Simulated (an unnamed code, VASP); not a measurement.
# Ir (Ir wire along [110], 9 atoms a period): VASP beside the unnamed code, part 2 of 2

Aim: how closely do two programs agree when they are given the same cell, functional and k mesh? Of the first pair: The structure shown is the start of the unnamed-code relaxation below; VASP solves that cell, so the two are compared at the walk's first step.

VASP 6.6.1 and the unnamed code.

So far. Step 4 (Differences): The forces differ by 19 meV/Å r.m.s., which is 2.1 % of the r.m.s. force of 0.894 eV/Å (both taken over all components).

## (5) the unnamed code: relaxation, PBE

This run makes the geometry at which the two programs are then compared. The cell compared in this pair holds 474.94 Å³, against 488.33 Å³ for the pair before.

The structure compared here is the end of the unnamed-code relaxation.

This is the run of step 2 again, met here at its other cell.

## (6) VASP: single point, PBE, cell relaxed in part, pair 2

The same cell, functional, mesh and smearing now go to VASP, with its own data sets.

Contents of INCAR:

```
SYSTEM = Ir
PREC = Accurate
ENCUT = 500
EDIFF = 1E-06
NELM = 120
ISMEAR = -1
SIGMA = 0.05
LREAL = .FALSE.
ALGO = Normal
GGA = PE
NBANDS = 50
LASPH = .TRUE.
LORBIT = 11
LWAVE = .FALSE.
LCHARG = .FALSE.
ISIF = 2
GGA_COMPAT = .FALSE.
KPAR = 2
```

Contents of POSCAR:

```
Ir
1.0
   14.5400000000      0.0000000000      0.0000000000
    0.0000000000     12.2730000000      0.0000000000
    0.0000000000      0.0000000000      2.6615076440
Ir
9
Direct
    0.2528580658      0.5000000000      0.0000000000
    0.5000000000      0.2825017700      0.0000000000
    0.5000000000      0.5000000000      0.0000000000
    0.7471419342      0.5000000000      0.0000000000
    0.3713151386      0.3848485237      0.5000000000
    0.3713151386      0.6151514763      0.5000000000
    0.6286848614      0.3848485237      0.5000000000
    0.6286848614      0.6151514763      0.5000000000
    0.5000000000      0.7174982300      0.0000000000
```

Contents of KPOINTS:

```
Automatic mesh
0
Gamma
1 1 30
0 0 0
```

Potentials, in the order of the species: Ir (PBE family, release 64).

Command:

```bash
$ mpirun -np 2 vasp_std
```

Output:

```text
[... set-up lines as in an earlier step ...]
 entering main loop
       N       E                     dE             d eps       ncg     rms          rms(c)
DAV:   1     0.709526229759E+03    0.70953E+03   -0.29934E+04  1600   0.128E+03
DAV:   2     0.213776725455E+02   -0.68815E+03   -0.63590E+03  1658   0.389E+02
DAV:   3    -0.658417176890E+02   -0.87219E+02   -0.80141E+02  2190   0.117E+02
DAV:   4    -0.727353243077E+02   -0.68936E+01   -0.64666E+01  2278   0.336E+01
[...]
DAV:  24    -0.686620915450E+02   -0.80474E-05   -0.54458E-07  1012   0.279E-03    0.172E-03
DAV:  25    -0.686620936868E+02   -0.21418E-05   -0.11846E-07   916   0.162E-03    0.124E-03
DAV:  26    -0.686620946316E+02   -0.94482E-06   -0.92842E-08   926   0.127E-03
   1 F= -.68662095E+02 E0= -.68602944E+02  d E =-.118300E+00
```

Parts of OUTCAR (step 6):

```text
  Total        0.4580213      0.6143456      0.6171011      0.0000000      0.0000000      0.0000000
  in kB        1.5450887      2.0724328      2.0817283      0.0000000      0.0000000      0.0000000
  external PRESSURE =       1.8997499 kB  Pullay stress =       0.0000000 kB

 POSITION                                       TOTAL-FORCE (eV/Angst)
 -----------------------------------------------------------------------------------
      3.67656      6.13650      0.00000        -0.070905     -0.000000      0.000000
      7.27000      3.46714      0.00000         0.000000     -0.090010      0.000000
      7.27000      6.13650      0.00000         0.000000      0.000000      0.000000
     10.86344      6.13650      0.00000         0.070905      0.000000      0.000000
      5.39892      4.72325      1.33075        -0.009394     -0.034557      0.000000
      5.39892      7.54975      1.33075        -0.009394      0.034557     -0.000000
      9.14108      4.72325      1.33075         0.009394     -0.034557     -0.000000
      9.14108      7.54975      1.33075         0.009394      0.034557      0.000000
      7.27000      8.80586      0.00000         0.000000      0.090010      0.000000
 -----------------------------------------------------------------------------------
    total drift:                               -0.000000      0.000000     -0.000000

  FREE ENERGIE OF THE ION-ELECTRON SYSTEM (eV)
  ---------------------------------------------------
  free  energy   TOTEN  =       -68.6620946316 eV

  energy  without entropy=      -68.5437942327  energy(sigma->0) =      -68.60294443

[... 1 part as in an earlier step ...]

[... 2 further parts left out ...]
[key lines of the parts left out:]
E-fermi :  -0.9789
```

## (7) Differences

What differs besides the data sets and the points named for the pairs above, as far as they apply: the data sets hold 153 valence electrons in the unnamed code (on its PAW soft_1 files) and 81 in VASP; the cutoff is 420 eV in the unnamed code and 500 eV in VASP; the unnamed code's pressure holds a Pulay correction, VASP's none. Total energies have different zeros and are not compared.

Compared:

| quantity | unnamed code | VASP | difference |
| --- | --- | --- | --- |
| pressure (GPa) | 0.01 | 0.19 | -0.18 |

Forces (eV/Å; atoms numbered as in POSCAR):

| atom | unnamed code x, y, z | VASP x, y, z |
| --- | --- | --- |
| Ir1 | -0.010, 0.000, 0.000 | -0.071, 0.000, 0.000 |
| Ir2 | 0.000, -0.029, 0.000 | 0.000, -0.090, 0.000 |
| Ir3 | 0.000, 0.000, 0.000 | 0.000, 0.000, 0.000 |
| Ir4 | 0.010, 0.000, 0.000 | 0.071, 0.000, 0.000 |
| Ir5 | 0.021, -0.002, 0.000 | -0.009, -0.035, 0.000 |
| Ir6 | 0.021, 0.002, 0.000 | -0.009, 0.035, 0.000 |
| Ir7 | -0.021, -0.002, 0.000 | 0.009, -0.035, 0.000 |
| Ir8 | -0.021, 0.002, 0.000 | 0.009, 0.035, 0.000 |
| Ir9 | 0.000, 0.029, 0.000 | 0.000, 0.090, 0.000 |

The forces differ by 29 meV/Å r.m.s., where the r.m.s. force is 0.012 eV/Å in the unnamed code and 0.034 eV/Å in VASP: the atoms lie near their places of rest in the unnamed code, so a percentage would say little (all taken over all components).

## (8) Other set-ups

Further runs change the set-up of one program: the unnamed code's method, potentials or start, or VASP's data sets, cutoff or form of LDA. The table gives the unnamed code less VASP for each quantity, since a change that brings one quantity closer may part another.

| run | r.m.s. force difference (meV/Å) | pressure (GPa) |
| --- | --- | --- |
| as above | 29 | -0.18 |
| VASP with the data sets Ir_sv_GW | 2.2 | 0.86 |

## (9) What came out

```
r.m.s. force difference (single point, PBE, start cell, pair 1)           : 2.1 % of the r.m.s. force
r.m.s. force difference (single point, PBE, cell relaxed in part, pair 2) : 29 meV/Å
```

In words: The r.m.s. force difference is 29 meV/Å (single point, PBE, cell relaxed in part, pair 2), beyond the 12 meV/Å picked in this series as the mark of a large difference. The data sets hold unlike numbers of valence electrons (153 in the unnamed code and 81 in VASP), so part of the differences may come from the potentials. Single point, PBE, cell relaxed in part, pair 2, VASP with the data sets Ir_sv_GW: r.m.s. force difference goes from 29 to 2.2 meV/Å; the difference in pressure goes from -0.18 to 0.86 GPa. Such differences can come from data sets, numerical settings and the points named under the comparisons, not from the functional's error against experiment.

[Lines on the potential files, build, host, timing and source positions are cut from VASP's logs without a mark.]

[Logs are printed without paths, hosts, clocks, repeated set-up lines and the standing remarks that a program may print on its own settings, such as how far it seeks lower states.]

[Hosts, paths, dates, database ids (printed as entryN), source tags and the programs' standing remarks are cut or masked in the printed files.]

[VASP runs that did not converge can be left out without a line of their own.]
